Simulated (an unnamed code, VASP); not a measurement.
# InTe in two plane-wave programs, part 2 of 2

Aim: how closely do two programs agree when they are given the same cell, functional and k mesh? Of the first pair: The structure shown is the start of the unnamed-code relaxation below; VASP solves that cell, so the two are compared at the walk's first step.

VASP 6.6.1 and the unnamed code.

So far: Starting point; the unnamed code: relaxation, PBE; VASP: single point, PBE, start cell, pair 1.

### 3. VASP: single point, PBE, start cell, pair 1 (continued)

Level of this step: PBE; plane waves and PAW (In_d, Te) (VASP).

Numbers of over 12 decimals in the logs are rounded to 6 here.

OUTCAR, selected parts (step 3):

```text
ion  position               nearest neighbor table
   1  0.333  0.667  0.538-   3 2.78   3 2.78   3 2.78   2 2.84
   2  0.333  0.667  0.462-   4 2.78   4 2.78   4 2.78   1 2.84
   3  0.667  0.333  0.569-   1 2.78   1 2.78   1 2.78
   4  0.667  0.333  0.431-   2 2.78   2 2.78   2 2.78

  LATTYP: Found a hexagonal cell.
 ALAT       =     4.3784960000
 C/A-ratio  =     8.5645847341

 Subroutine GETGRP returns: Found 12 space group operations
 (whereof 12 operations were pure point group operations)

The static configuration has the point symmetry D_3h.

 Found      7 irreducible k-points:

   k-points           NKPTS =      7   k-points in BZ     NKDIM =      7   number of bands    NBANDS=     25

   dimension x,y,z NGX =    30 NGY =   30 NGZ =  250
   dimension x,y,z NGXF=    60 NGYF=   60 NGZF=  500

   ENCUT  =  400.0 eV  29.40 Ry    5.42 a.u.   7.14  7.14 61.15*2*pi/ulx,y,z

   NELECT =      38.0000    total number of electrons

 k-points in reciprocal lattice and weights: Automatic mesh
   0.00000000  0.00000000  0.00000000       0.028
   0.16666667  0.00000000  0.00000000       0.167
   0.33333333  0.00000000  0.00000000       0.167
   0.50000000 -0.00000000  0.00000000       0.083
   0.16666667  0.16666667  0.00000000       0.167
   0.33333333  0.16666667  0.00000000       0.333
   0.33333333  0.33333333  0.00000000       0.056

 dipolmoment           0.000000      0.000000     -0.000000 electrons x Angstroem

 average (electrostatic) potential at core
       1-104.0170       2-104.0170       3 -96.9350       4 -96.9350

 E-fermi :  -2.4472

 k-point     1 :       0.0000    0.0000    0.0000
  band No.  band energies     occupation
    ...
     15      -4.0014      2.00000
     16      -4.0013      2.00000
     17      -3.8622      2.00000
     18      -3.8622      2.00000
     19      -2.9801      2.00000
     20      -2.0785      0.00000
     21      -1.1918      0.00000
     22       0.4348      0.00000
     23       0.4348      0.00000
     24       1.4626      0.00000
    ...

 k-point     2 :       0.1667    0.0000    0.0000
  band No.  band energies     occupation
    ...
     15      -5.2163      2.00000
     16      -4.7700      2.00000
     17      -4.3528      2.00000
     18      -4.1736      2.00000
     19      -2.8486      2.00000
     20      -1.0786      0.00000
     21      -0.6920      0.00000
     22       0.4309      0.00000
     23       0.9183      0.00000
     24       1.1564      0.00000
    ...

 k-point     3 :       0.3333    0.0000    0.0000
  band No.  band energies     occupation
    ...
     15      -5.8305      2.00000
     16      -4.9000      2.00000
     17      -4.7271      2.00000
     18      -4.6737      2.00000
     19      -3.4328      2.00000
     20      -1.2247      0.00000
     21      -1.1237      0.00000
     22       1.0126      0.00000
     23       1.0161      0.00000
     24       1.4456      0.00000
    ...

  Total        3.4174556      3.4174560      2.5491716      0.0000000      0.0000000      0.0000000
  in kB        8.7943069      8.7943080      6.5599089      0.0000000      0.0000000      0.0000000
  external PRESSURE =       8.0495080 kB  Pullay stress =       0.0000000 kB

  energy-cutoff  :      400.00
  volume of cell :      622.60
      direct lattice vectors                 reciprocal lattice vectors
     4.378496000  0.000000000  0.000000000     0.228388926  0.131860400  0.000000000
    -2.189248000  3.791889000  0.000000000     0.000000000  0.263720800  0.000000000
     0.000000000  0.000000000 37.500000000     0.000000000  0.000000000  0.026666667

 POSITION                                       TOTAL-FORCE (eV/Angst)
 -----------------------------------------------------------------------------------
     -0.00000      2.52793     20.17000        -0.000000      0.000000     -1.145172
     -0.00000      2.52793     17.33000         0.000000     -0.000000      1.145172
      2.18925      1.26396     21.33390        -0.000000      0.000000      1.131026
      2.18925      1.26396     16.16610        -0.000000      0.000000     -1.131026
 -----------------------------------------------------------------------------------
    total drift:                                0.000000      0.000005     -0.000000

  FREE ENERGIE OF THE ION-ELECTRON SYSTEM (eV)
  ---------------------------------------------------
  free  energy   TOTEN  =       -12.4982318680 eV

  energy  without entropy=      -12.4982318675  energy(sigma->0) =      -12.49823187

 vacuum level on the upper side and lower side of the slab         2.196         2.196

 total charge
# of ion       s       p       d       tot
------------------------------------------
    1        0.882   0.684   9.872  11.439
    2        0.882   0.684   9.872  11.439
    3        1.372   2.042   0.022   3.436
    4        1.372   2.042   0.022   3.436
--------------------------------------------------
tot          4.508   5.453  19.789  29.749

[... 3 further parts left out ...]
```

### 4. Differences

Known differences besides the potentials themselves: the unnamed code cuts the interaction across the vacuum, VASP repeats the sheet with a dipole correction (LDIPOL); the data sets hold 58 valence electrons in the unnamed code (on its PAW soft_1 files) and 38 in VASP; the cutoff is 420 eV in the unnamed code and 400 eV in VASP. Total energies have different zeros and are not compared.

Forces (eV/Å; atoms numbered as in POSCAR):

```tsv
atom	unnamed code x, y, z	VASP x, y, z
In1	0.000, 0.000, -1.136	0.000, 0.000, -1.145
In2	0.000, 0.000, 1.136	0.000, 0.000, 1.145
Te3	0.000, 0.000, 1.119	0.000, 0.000, 1.131
Te4	0.000, 0.000, -1.119	0.000, 0.000, -1.131
```

The forces differ by 6.2 meV/Å r.m.s., which is 1.0 % of the r.m.s. force of 0.657 eV/Å (both taken over all components). Where the cell holds vacuum, a pressure given here is an average over it and none of the material.

### 5. The unnamed code: relaxation, PBE

This run makes the geometry at which the two programs are then compared.

The structure compared here is the end of the unnamed-code relaxation.

This is the run of step 2 again, met here at its other cell.

### 6. VASP: single point, PBE, relaxed cell, pair 2

The same cell, functional, mesh and smearing now go to VASP, with its own data sets.

Input file INCAR:

```
SYSTEM = InTe
PREC = Accurate
ENCUT = 400
EDIFF = 1E-06
NELM = 120
ISMEAR = -1
SIGMA = 0.02
LREAL = .FALSE.
ALGO = Normal
GGA = PE
NBANDS = 25
LORBIT = 11
LWAVE = .FALSE.
LCHARG = .FALSE.
ISIF = 2
LDIPOL = .TRUE.
IDIPOL = 3
DIPOL = 0.5 0.5 0.5
LVHAR = .TRUE.
LASPH = .TRUE.
GGA_COMPAT = .FALSE.
EFERMI = MIDGAP
NELMDL = -8
```

Input file POSCAR:

```
InTe
1.0
    4.3876248370      0.0000000000      0.0000000000
   -2.1938124185      3.7997945711      0.0000000000
    0.0000000000      0.0000000000     37.5000000000
In Te
2 2
Direct
    0.3333333333      0.6666666667      0.5376282566
    0.3333333333      0.6666666667      0.4623717434
    0.6666666667      0.3333333333      0.5744424304
    0.6666666667      0.3333333333      0.4255575696
```

Input file KPOINTS:

```
Automatic mesh
0
Gamma
6 6 1
0 0 0
```

PAW data sets: In_d and Te (PBE family, release 64).

Run with:

```sh
mpirun -np 1 vasp_std
```

The program printed:

```text
[... set-up lines as in an earlier step ...]
 entering main loop
       N       E                     dE             d eps       ncg     rms          rms(c)
DAV:   1     0.230106624726E+03    0.23011E+03   -0.12854E+04   454   0.901E+02
DAV:   2     0.814447782865E+01   -0.22196E+03   -0.21874E+03   424   0.259E+02
DAV:   3    -0.122287893986E+02   -0.20373E+02   -0.20291E+02   460   0.976E+01
DAV:   4    -0.129359349280E+02   -0.70715E+00   -0.70667E+00   458   0.218E+01
[...]
DAV:  23    -0.127548972725E+02   -0.23720E-05   -0.20246E-08   272   0.668E-04    0.190E-04
DAV:  24    -0.127548984741E+02   -0.12016E-05   -0.28257E-08   281   0.596E-04    0.198E-04
DAV:  25    -0.127548989062E+02   -0.43207E-06   -0.50212E-09   257   0.383E-04
   1 F= -.12754899E+02 E0= -.12754899E+02  d E =-.984532E-15
```

From OUTCAR (step 6):

```text
  Total       -0.0342547     -0.0342547      0.0040428      0.0000000      0.0000000      0.0000000
  in kB       -0.0877830     -0.0877830      0.0103602      0.0000000      0.0000000      0.0000000
  external PRESSURE =      -0.0550686 kB  Pullay stress =       0.0000000 kB

 POSITION                                       TOTAL-FORCE (eV/Angst)
 -----------------------------------------------------------------------------------
     -0.00000      2.53320     20.16106         0.000000     -0.000000     -0.005724
     -0.00000      2.53320     17.33894         0.000000     -0.000000      0.005724
      2.19381      1.26660     21.54159        -0.000000      0.000000      0.012311
      2.19381      1.26660     15.95841        -0.000000      0.000000     -0.012311
 -----------------------------------------------------------------------------------
    total drift:                                0.000000     -0.000000     -0.000000

  FREE ENERGIE OF THE ION-ELECTRON SYSTEM (eV)
  ---------------------------------------------------
  free  energy   TOTEN  =       -12.7548989062 eV

  energy  without entropy=      -12.7548989062  energy(sigma->0) =      -12.75489891

[... 1 part as in an earlier step ...]

[... 2 further parts left out ...]
[key lines of the parts left out:]
E-fermi :  -2.5839
```

### 7. Differences

What differs besides the data sets and the points named for the pairs above, as far as they apply: the data sets hold 58 valence electrons in the unnamed code (on its PAW soft_1 files) and 38 in VASP. Total energies have different zeros and are not compared.

Both answers:

```tsv
quantity	unnamed code	VASP	difference
gap on the k mesh (eV)	1.356	1.330	+0.026
```

The largest component of a force difference here is 12 meV/Å. A gap on the mesh is an upper bound, since the band edges may lie between its points. Where the cell holds vacuum, a pressure given here is an average over it and none of the material.

### 8. Summary of results

| Item | Value |
| --- | --- |
| r.m.s. force difference (single point, PBE, start cell, pair 1) | 0.95 % of the r.m.s. force |
| difference in gap on the k mesh (single point, PBE, relaxed cell, pair 2) | 0.026 eV |
| r.m.s. force difference (single point, PBE, relaxed cell, pair 2) | 6.0 meV/Å |

The r.m.s. force difference is 6.0 meV/Å (single point, PBE, relaxed cell, pair 2), within the 12 meV/Å picked in this series as the mark of a large difference. The data sets hold unlike numbers of valence electrons (58 in the unnamed code and 38 in VASP), so part of the differences may come from the potentials. Such differences can come from data sets, numerical settings and the points named under the comparisons, not from the functional's error against experiment.

[Lines on the potential files, build, host, timing and source positions are cut from VASP's logs without a mark.]

[Logs are printed without paths, hosts, clocks, repeated set-up lines and the standing remarks that a program may print on its own settings, such as how far it seeks lower states.]

[Hosts, paths, dates, database ids (printed as entryN), source tags and the programs' standing remarks are cut or masked in the printed files.]

[VASP runs that did not converge can be left out without a line of their own.]
